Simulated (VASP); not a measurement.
Method: MS2 meta-GGA, VASP's PBE PAW potentials (set 64) (plane waves; VASP).

The input files of a VASP run:

INCAR:
```
# general
SYSTEM  = ZrSe2
PREC    = Accurate
ENCUT   = 520   # plane-wave cut-off (eV)
LREAL   = .FALSE.   # projection in real space or not
LASPH   = .TRUE.   # aspherical one-centre terms

# electronic loop
EDIFF   = 1E-6   # SCF stop (eV)
NELM    = 100   # most electronic steps
ALGO    = Normal
LMAXMIX = 4   # l cut-off of mixed one-centre charges
LMIXTAU = .TRUE.

# smearing
ISMEAR  = 0   # Gaussian
SIGMA   = 0.05

# functional
METAGGA = MS2

# ions
IBRION  = 2   # conjugate gradients
NSW     = 60   # most ionic steps
ISIF    = 3
EDIFFG  = -0.02   # ionic stop

# output
LWAVE   = .FALSE.
LCHARG  = .FALSE.
```

File KPOINTS:
```
Automatic mesh
0
Gamma
6 6 4
0 0 0
```

POSCAR:
```
ZrSe2
1
    1.8755562595    -3.2485589582     0.0000000000
    1.8755562595     3.2485589582    -0.0000000000
   -0.0000000000     0.0000000000     6.1595067171
Zr Se
1 2
Direct
  0.0000000000   1.0000000000   1.0000000000
  0.3333330000   0.6666670000   0.2558553769
  0.6666670000   0.3333330000   0.7441446231
```

POTCAR, in this order: Zr_sv Se (PBE.64 set). Program: vasp_std.

What VASP printed:

### OUTCAR
```
 ion  position               nearest neighbor table
   1  0.000  0.000  0.000-   2 2.68   3 2.68   3 2.68   2 2.68   3 2.68   2 2.68
   2  0.333  0.667  0.256-   1 2.68   1 2.68   1 2.68
   3  0.667  0.333  0.744-   1 2.68   1 2.68   1 2.68
  LATTYP: Found a hexagonal cell.
 ALAT       =     3.7511127132
 C/A-ratio  =     1.6420478903
 Subroutine PRICEL returns:
 Original cell was already a primitive cell.
 Subroutine GETGRP returns: Found 12 space group operations
The static configuration has the point symmetry D_3d.
The dynamic configuration has the point symmetry D_3d.
 Subroutine INISYM returns: Found 12 space group operations
 Subroutine IBZKPT returns following result:
 Found     24 irreducible k-points:

 Following reciprocal coordinates:
            Coordinates               Weight
  0.000000  0.000000  0.000000      1.000000
  0.166667 -0.000000  0.000000      6.000000
  0.333333 -0.000000  0.000000      6.000000
  0.500000  0.000000  0.000000      3.000000
  0.166667  0.166667  0.000000      6.000000
  0.333333  0.166667  0.000000     12.000000
  0.333333  0.333333  0.000000      2.000000
...
```

**OSZICAR**
```
...
DAV:   9    -0.215030529638E+02    0.34255E-06   -0.77925E-07   424   0.852E-03
   4 F= -.21503053E+02 E0= -.21503053E+02  d E =-.211016E-02
       N       E                     dE             d eps       ncg     rms          rms(c)
DAV:   1    -0.214992180191E+02    0.38353E-02   -0.90136E-01   776   0.739E+00    0.700E-01
DAV:   2    -0.215066603012E+02   -0.74423E-02   -0.60411E-02   840   0.216E+00    0.366E-01
DAV:   3    -0.215051126929E+02    0.15476E-02   -0.93204E-03  1192   0.658E-01    0.133E-01
DAV:   4    -0.215051383539E+02   -0.25661E-04   -0.17910E-03   864   0.375E-01    0.101E-01
DAV:   5    -0.215053075756E+02   -0.16922E-03   -0.12402E-03   992   0.306E-01    0.544E-02
DAV:   6    -0.215053951900E+02   -0.87614E-04   -0.27625E-04   776   0.185E-01    0.327E-02
DAV:   7    -0.215054010116E+02   -0.58215E-05   -0.14845E-04   896   0.123E-01    0.166E-02
DAV:   8    -0.215054310339E+02   -0.30022E-04   -0.41347E-05   984   0.654E-02    0.366E-03
DAV:   9    -0.215054303653E+02    0.66864E-06   -0.53205E-06   968   0.203E-02
   5 F= -.21505430E+02 E0= -.21505430E+02  d E =-.448756E-02
       N       E                     dE             d eps       ncg     rms          rms(c)
DAV:   1    -0.215100060844E+02   -0.45751E-02   -0.49922E-01   768   0.526E+00    0.480E-01
DAV:   2    -0.215073015662E+02    0.27045E-02   -0.37180E-02   792   0.145E+00    0.232E-01
DAV:   3    -0.215076527329E+02   -0.35117E-03   -0.34516E-03  1024   0.451E-01    0.128E-01
DAV:   4    -0.215072986409E+02    0.35409E-03   -0.14722E-03  1032   0.288E-01    0.507E-02
DAV:   5    -0.215074974794E+02   -0.19884E-03   -0.90725E-04   768   0.318E-01    0.396E-02
DAV:   6    -0.215076238677E+02   -0.12639E-03   -0.18981E-04   768   0.157E-01    0.958E-03
DAV:   7    -0.215076331486E+02   -0.92809E-05   -0.20171E-05   936   0.484E-02    0.534E-03
DAV:   8    -0.215076379807E+02   -0.48321E-05   -0.28035E-06   824   0.189E-02    0.200E-03
DAV:   9    -0.215076376154E+02    0.36523E-06   -0.93361E-07   488   0.900E-03
   6 F= -.21507638E+02 E0= -.21507638E+02  d E =-.220725E-02
       N       E                     dE             d eps       ncg     rms          rms(c)
DAV:   1    -0.215326851345E+02   -0.25047E-01   -0.44573E+00   768   0.156E+01    0.146E+00
DAV:   2    -0.215079529322E+02    0.24732E-01   -0.35400E-01   800   0.435E+00    0.704E-01
DAV:   3    -0.215110489728E+02   -0.30960E-02   -0.28262E-02  1056   0.131E+00    0.395E-01
DAV:   4    -0.215078718509E+02    0.31771E-02   -0.13678E-02  1024   0.886E-01    0.153E-01
DAV:   5    -0.215094332695E+02   -0.15614E-02   -0.87113E-03   792   0.979E-01    0.114E-01
DAV:   6    -0.215108731977E+02   -0.14399E-02   -0.14226E-03   768   0.422E-01    0.335E-02
DAV:   7    -0.215109005443E+02   -0.27347E-04   -0.16570E-04   984   0.112E-01    0.197E-02
DAV:   8    -0.215109511533E+02   -0.50609E-04   -0.32948E-05   896   0.628E-02    0.659E-03
DAV:   9    -0.215109519181E+02   -0.76479E-06   -0.69867E-06   936   0.247E-02
   7 F= -.21510952E+02 E0= -.21510952E+02  d E =-.552155E-02
       N       E                     dE             d eps       ncg     rms          rms(c)
DAV:   1    -0.215125057221E+02   -0.15546E-02   -0.29116E-01   768   0.399E+00    0.364E-01
DAV:   2    -0.215109294371E+02    0.15763E-02   -0.21531E-02   792   0.109E+00    0.175E-01
DAV:   3    -0.215110945473E+02   -0.16511E-03   -0.19854E-03  1016   0.339E-01    0.986E-02
DAV:   4    -0.215108819095E+02    0.21264E-03   -0.88040E-04  1032   0.225E-01    0.391E-02
DAV:   5    -0.215109991597E+02   -0.11725E-03   -0.54966E-04   792   0.246E-01    0.304E-02
DAV:   6    -0.215110769997E+02   -0.77840E-04   -0.11127E-04   784   0.119E-01    0.806E-03
DAV:   7    -0.215110809200E+02   -0.39202E-05   -0.11829E-05   952   0.362E-02    0.452E-03
DAV:   8    -0.215110841779E+02   -0.32579E-05   -0.18184E-06   720   0.152E-02    0.151E-03
DAV:   9    -0.215110837797E+02    0.39822E-06   -0.71755E-07   456   0.781E-03
   8 F= -.21511084E+02 E0= -.21511084E+02  d E =-.565341E-02
       N       E                     dE             d eps       ncg     rms          rms(c)
DAV:   1    -0.215239337268E+02   -0.12850E-01   -0.96656E-01   776   0.847E+00    0.110E+00
DAV:   2    -0.215128436457E+02    0.11090E-01   -0.95446E-02   824   0.269E+00    0.478E-01
DAV:   3    -0.215108202629E+02    0.20234E-02   -0.23262E-02  1200   0.950E-01    0.142E-01
DAV:   4    -0.215106970766E+02    0.12319E-03   -0.26882E-03   912   0.435E-01    0.105E-01
DAV:   5    -0.215112218308E+02   -0.52475E-03   -0.26963E-03  1040   0.462E-01    0.895E-02
DAV:   6    -0.215114105111E+02   -0.18868E-03   -0.38942E-04  1040   0.196E-01    0.375E-02
DAV:   7    -0.215114545604E+02   -0.44049E-04   -0.16517E-04   880   0.124E-01    0.194E-02
DAV:   8    -0.215114743748E+02   -0.19814E-04   -0.26339E-05   928   0.457E-02    0.549E-03
DAV:   9    -0.215114759365E+02   -0.15617E-05   -0.48608E-06   952   0.183E-02    0.415E-03
DAV:  10    -0.215114760634E+02   -0.12686E-06   -0.10887E-06   584   0.121E-02
   9 F= -.21511476E+02 E0= -.21511476E+02  d E =-.392284E-03
       N       E                     dE             d eps       ncg     rms          rms(c)
DAV:   1    -0.215135084207E+02   -0.20325E-02   -0.13318E-01   800   0.315E+00    0.411E-01
DAV:   2    -0.215118819706E+02    0.16265E-02   -0.12045E-02   848   0.975E-01    0.174E-01
DAV:   3    -0.215115882342E+02    0.29374E-03   -0.32643E-03  1152   0.364E-01    0.567E-02
DAV:   4    -0.215115615466E+02    0.26688E-04   -0.36215E-04   920   0.156E-01    0.393E-02
DAV:   5    -0.215116435760E+02   -0.82029E-04   -0.33641E-04  1040   0.165E-01    0.336E-02
DAV:   6    -0.215116678011E+02   -0.24225E-04   -0.53604E-05   920   0.738E-02    0.136E-02
DAV:   7    -0.215116764403E+02   -0.86392E-05   -0.24558E-05   920   0.466E-02    0.826E-03
DAV:   8    -0.215116773604E+02   -0.92008E-06   -0.34750E-06   800   0.164E-02
  10 F= -.21511677E+02 E0= -.21511677E+02  d E =-.593581E-03
       N       E                     dE             d eps       ncg     rms          rms(c)
DAV:   1    -0.215117131268E+02   -0.36686E-04   -0.33359E-02   776   0.145E+00    0.139E-01
DAV:   2    -0.215119591398E+02   -0.24601E-03   -0.22169E-03   856   0.414E-01    0.699E-02
DAV:   3    -0.215119028874E+02    0.56252E-04   -0.38496E-04  1168   0.140E-01    0.269E-02
DAV:   4    -0.215119060879E+02   -0.32005E-05   -0.65463E-05   864   0.736E-02    0.206E-02
DAV:   5    -0.215119071792E+02   -0.10913E-05   -0.44864E-05  1008   0.582E-02    0.101E-02
DAV:   6    -0.215119137488E+02   -0.65696E-05   -0.14318E-05   768   0.415E-02    0.718E-03
DAV:   7    -0.215119117526E+02    0.19962E-05   -0.66434E-06   824   0.265E-02    0.307E-03
DAV:   8    -0.215119141763E+02   -0.24237E-05   -0.12554E-06   552   0.126E-02    0.882E-04
DAV:   9    -0.215119138314E+02    0.34494E-06   -0.21954E-07   408   0.445E-03
  11 F= -.21511914E+02 E0= -.21511914E+02  d E =-.236471E-03
       N       E                     dE             d eps       ncg     rms          rms(c)
DAV:   1    -0.215117449612E+02    0.16922E-03   -0.43892E-02   768   0.166E+00    0.160E-01
DAV:   2    -0.215120648808E+02   -0.31992E-03   -0.29148E-03   856   0.474E-01    0.806E-02
DAV:   3    -0.215119909359E+02    0.73945E-04   -0.51063E-04  1168   0.161E-01    0.315E-02
DAV:   4    -0.215119949616E+02   -0.40256E-05   -0.85776E-05   864   0.825E-02    0.234E-02
DAV:   5    -0.215119978606E+02   -0.28990E-05   -0.56420E-05   992   0.665E-02    0.118E-02
DAV:   6    -0.215120053252E+02   -0.74646E-05   -0.18420E-05   768   0.473E-02    0.772E-03
DAV:   7    -0.215120033907E+02    0.19345E-05   -0.90459E-06   816   0.310E-02    0.333E-03
DAV:   8    -0.215120062377E+02   -0.28471E-05   -0.15471E-06   632   0.139E-02    0.719E-04
DAV:   9    -0.215120059683E+02    0.26938E-06   -0.25673E-07   408   0.486E-03
  12 F= -.21512006E+02 E0= -.21512006E+02  d E =-.328608E-03
```

**OUTCAR**
```
------------------------ aborting loop because EDIFF is reached ----------------------------------------
  FORCE on cell =-STRESS in cart. coord.  units (eV):
  Direction    XX          YY          ZZ          XY          YZ          ZX
  --------------------------------------------------------------------------------------
  Total       -0.0292447     -0.0292447      0.0052523      0.0000000      0.0000000      0.0000000
  in kB       -0.5863164     -0.5863165      0.1053014      0.0000000      0.0000000      0.0000000
  external PRESSURE =      -0.3557772 kB  Pullay stress =       0.0000000 kB
  volume of cell :       79.91
      direct lattice vectors                 reciprocal lattice vectors
     1.895786333 -3.283598480  0.000000000     0.263742802 -0.152271967 -0.000000000
     1.895786333  3.283598480 -0.000000000     0.263742802  0.152271967  0.000000000
     0.000000000 -0.000000000  6.418827864    -0.000000000  0.000000000  0.155791684
 POSITION                                       TOTAL-FORCE (eV/Angst)
 -----------------------------------------------------------------------------------
      0.00000     -0.00000      0.00000        -0.000000      0.000000      0.000000
      1.89579      1.09454      1.57037         0.000000      0.000000     -0.007489
      1.89579     -1.09454      4.84846        -0.000000     -0.000000      0.007489
 -----------------------------------------------------------------------------------
    total drift:                               -0.000000     -0.000000      0.000000
  FREE ENERGIE OF THE ION-ELECTRON SYSTEM (eV)
  ---------------------------------------------------
  free  energy   TOTEN  =       -21.5120059683 eV

  energy  without entropy=      -21.5120059683  energy(sigma->0) =      -21.51200597

 reached required accuracy - stopping structural energy minimisation
```
(Selected blocks of OUTCAR.)

**CONTCAR**
```
ZrSe2
   1.00000000000000
     1.8957863325586464   -3.2835984797370696    0.0000000000000000
     1.8957863325586464    3.2835984797370696   -0.0000000000000000
     0.0000000000000000   -0.0000000000000001    6.4188278635948128
  Zr              Se
     1     2
Direct
     0.0000000000000000    0.0000000000000000    0.0000000000000000
     0.3333330000000032    0.6666669999999968    0.2446500723855138
     0.6666669999999968    0.3333330000000032    0.7553499276144864
```

Energy and stress use the plane-wave basis of the starting cell.

The compound is ZrSe2 in the 1T layered structure. This run relaxes it. Symmetry was kept, so distortions that lower it aren't found. The start is the result of an earlier pass.
